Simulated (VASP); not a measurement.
Calculation: LDA (Ceperley-Alder, Perdew-Zunger), VASP's LDA PAW potentials (set 64) (plane waves; VASP 6.6.1).

VASP ran on this input.

POSCAR:
```
Cr
1.0
  2.6818811118   0.0000000000   0.0000000000
  0.0000000000   2.6818811118   0.0000000000
  0.0000000000   0.0000000000   2.6818811118
Cr
2
Direct
  0.0000000000   0.0000000000   0.0000000000
  0.5000000000   0.5000000000   0.5000000000
```

### INCAR
```
! general
SYSTEM  = Cr
PREC    = Accurate
ENCUT   = 500   ! plane-wave cut-off (eV)
LREAL   = F   ! projection in real space or not
LASPH   = T

! electronic loop
EDIFF   = 1E-6
NELM    = 100   ! most electronic steps
ALGO    = Normal   ! blocked Davidson
LMAXMIX = 4   ! l cut-off of mixed one-centre charges

! smearing
ISMEAR  = 1
SIGMA   = 0.1   ! width (eV)

! ions
IBRION  = 2   ! conjugate gradients
NSW     = 40   ! most ionic steps
ISIF    = 3   ! ions, shape and volume
EDIFFG  = -0.02
PSTRESS = 450   ! kbar

! output
LWAVE   = F
LCHARG  = F
```

**KPOINTS**
```
Automatic mesh
0
Gamma
14 14 14
0 0 0
```

POTCAR, in this order: Cr_pv (LDA.64 set). Program: vasp_std.

What VASP printed:

File OSZICAR:
```
       N       E                     dE             d eps       ncg     rms          rms(c)
DAV:   1     0.223103970349E+03    0.22310E+03   -0.13889E+04  3848   0.186E+03
DAV:   2    -0.156979856843E+02   -0.23880E+03   -0.23703E+03  4048   0.500E+02
DAV:   3    -0.237006125208E+02   -0.80026E+01   -0.78013E+01  4848   0.105E+02
DAV:   4    -0.238201043225E+02   -0.11949E+00   -0.11948E+00  4912   0.124E+01
DAV:   5    -0.238221312755E+02   -0.20270E-02   -0.20269E-02  5288   0.123E+00    0.188E+01
DAV:   6    -0.210428176019E+02    0.27793E+01   -0.13325E+01  4008   0.469E+01    0.218E+00
DAV:   7    -0.209746241730E+02    0.68193E-01   -0.21775E-01  4000   0.488E+00    0.101E+00
DAV:   8    -0.209452956555E+02    0.29329E-01   -0.29484E-02  4560   0.270E+00    0.212E-01
DAV:   9    -0.209449504190E+02    0.34524E-03   -0.29057E-03  4320   0.566E-01    0.659E-02
DAV:  10    -0.209450116568E+02   -0.61238E-04   -0.20354E-04  5600   0.134E-01    0.323E-02
DAV:  11    -0.209449978339E+02    0.13823E-04   -0.77984E-05  4064   0.118E-01    0.499E-03
DAV:  12    -0.209449987437E+02   -0.90979E-06   -0.13732E-06  2744   0.142E-02
   1 F= -.15527230E+02 E0= -.15526713E+02  d E =-.155272E+02
       N       E                     dE             d eps       ncg     rms          rms(c)
DAV:   1    -0.209783488540E+02   -0.33351E-01   -0.18233E-01  3936   0.679E+00    0.761E-01
DAV:   2    -0.209708258840E+02    0.75230E-02   -0.41776E-02  4040   0.249E+00    0.117E-01
DAV:   3    -0.209706753364E+02    0.15055E-03   -0.36944E-04  4112   0.221E-01    0.715E-02
DAV:   4    -0.209706043804E+02    0.70956E-04   -0.13864E-04  4048   0.148E-01    0.133E-02
DAV:   5    -0.209706036787E+02    0.70170E-06   -0.32954E-05  4120   0.758E-02    0.102E-02
DAV:   6    -0.209706024012E+02    0.12775E-05   -0.98854E-06  4088   0.387E-02    0.103E-03
DAV:   7    -0.209706023815E+02    0.19659E-07   -0.18674E-07  1944   0.450E-03
   2 F= -.15526883E+02 E0= -.15526358E+02  d E =0.346304E-03
       N       E                     dE             d eps       ncg     rms          rms(c)
DAV:   1    -0.209556460734E+02    0.14956E-01   -0.10637E-01  3944   0.517E+00    0.587E-01
DAV:   2    -0.209512530325E+02    0.43930E-02   -0.24344E-02  4040   0.191E+00    0.918E-02
DAV:   3    -0.209511650494E+02    0.87983E-04   -0.21961E-04  4056   0.171E-01    0.561E-02
DAV:   4    -0.209511234115E+02    0.41638E-04   -0.82413E-05  4040   0.115E-01    0.105E-02
DAV:   5    -0.209511228359E+02    0.57561E-06   -0.18845E-05  4104   0.573E-02    0.744E-03
DAV:   6    -0.209511221969E+02    0.63898E-06   -0.48392E-06  4016   0.269E-02
   3 F= -.15527267E+02 E0= -.15526747E+02  d E =-.369638E-04
```

OUTCAR:
```
------------------------ aborting loop because EDIFF is reached ----------------------------------------
  FORCE on cell =-STRESS in cart. coord.  units (eV):
  Direction    XX          YY          ZZ          XY          YZ          ZX
  --------------------------------------------------------------------------------------
  Total        5.4283818      5.4283818      5.4283818      0.0000000      0.0000000      0.0000000
  in kB      450.3755244    450.3755244    450.3755244      0.0000000      0.0000000      0.0000000
  external PRESSURE =       0.3755244 kB  Pullay stress =     450.0000000 kB
  volume of cell :       19.31
      direct lattice vectors                 reciprocal lattice vectors
     2.682885039  0.000000000 -0.000000000     0.372733079  0.000000000  0.000000000
    -0.000000000  2.682885039 -0.000000000     0.000000000  0.372733079  0.000000000
    -0.000000000  0.000000000  2.682885039     0.000000000  0.000000000  0.372733079
 POSITION                                       TOTAL-FORCE (eV/Angst)
 -----------------------------------------------------------------------------------
      0.00000      0.00000      0.00000        -0.000000     -0.000000     -0.000000
      1.34144      1.34144      1.34144         0.000000      0.000000      0.000000
 -----------------------------------------------------------------------------------
    total drift:                               -0.000000      0.000000      0.000000
  FREE ENERGIE OF THE ION-ELECTRON SYSTEM (eV)
  ---------------------------------------------------
  free  energy   TOTEN  =       -20.9511221969 eV

  energy  without entropy=      -20.9495649845  energy(sigma->0) =      -20.95060313
  enthalpy is  TOTEN    =       -15.5272665539 eV   P V=        5.4238556430

 reached required accuracy - stopping structural energy minimisation
```
(Selected blocks of OUTCAR.)

File CONTCAR:
```
Cr
   1.00000000000000
     2.6828850386687519    0.0000000000000000   -0.0000000000000000
    -0.0000000000000000    2.6828850386687519   -0.0000000000000000
    -0.0000000000000000    0.0000000000000000    2.6828850386687519
  Cr
     2
Direct
     0.0000000000000000    0.0000000000000000    0.0000000000000000
     0.5000000000000000    0.5000000000000000    0.5000000000000000
```

### OUTCAR
```
 val. band max:       13.6160816317   @ k =   0.4286   0.1429   0.0714

 cond. band min:      13.6389087302   @ k =   0.5000   0.1429   0.0000


 Fermi energy:        13.6365746621

 k-point     1 :       0.0000    0.0000    0.0000
  band No.  band energies     occupation
      1     -29.5581      2.00000
      2     -29.5581      2.00000
      3     -29.5581      2.00000
      4     -28.4667      2.00000
      5     -28.4667      2.00000
      6     -28.4667      2.00000
      7       5.2501      2.00000
      8       7.9791      2.00000
      9       7.9791      2.00000
     10      12.3926      2.00000
     11      12.3926      2.00000
     12      12.3926      2.00000
     13      14.9332     -0.00000
     14      14.9332     -0.00000
     15      16.7414      0.00000
     16      16.7414      0.00000

 k-point     2 :       0.0714    0.0000    0.0000
  band No.  band energies     occupation
      1     -29.5609      2.00000
      2     -29.5437      2.00000
      3     -29.5437      2.00000
      4     -28.4982      2.00000
      5     -28.4796      2.00000
      6     -28.4796      2.00000
      7       5.3835      2.00000
      8       8.0495      2.00000
      9       8.0744      2.00000
     10      12.3857      2.00000
     11      12.3857      2.00000
     12      12.4403      2.00000
     13      14.8245     -0.00000
     14      14.9741     -0.00000
     15      16.5493      0.00000
     16      16.5493      0.00000

 k-point     3 :       0.1429    0.0000    0.0000
  band No.  band energies     occupation
      1     -29.5669      2.00000
      2     -29.5013      2.00000
      3     -29.5013      2.00000
      4     -28.5877      2.00000
      5     -28.5176      2.00000
      6     -28.5176      2.00000
      7       5.7729      2.00000
      8       8.2589      2.00000
      9       8.3435      2.00000
     10      12.3726      2.00000
     11      12.3726      2.00000
     12      12.5819      2.00000
     13      14.5077     -0.00000
...
```

The crystal is non-magnetic bcc Cr in its two-atom cubic cell. This run relaxes it under an external pressure of 45 GPa. Symmetry was kept, so distortions that lower it aren't found. The run is not spin-polarised, so no magnetic state was tried.
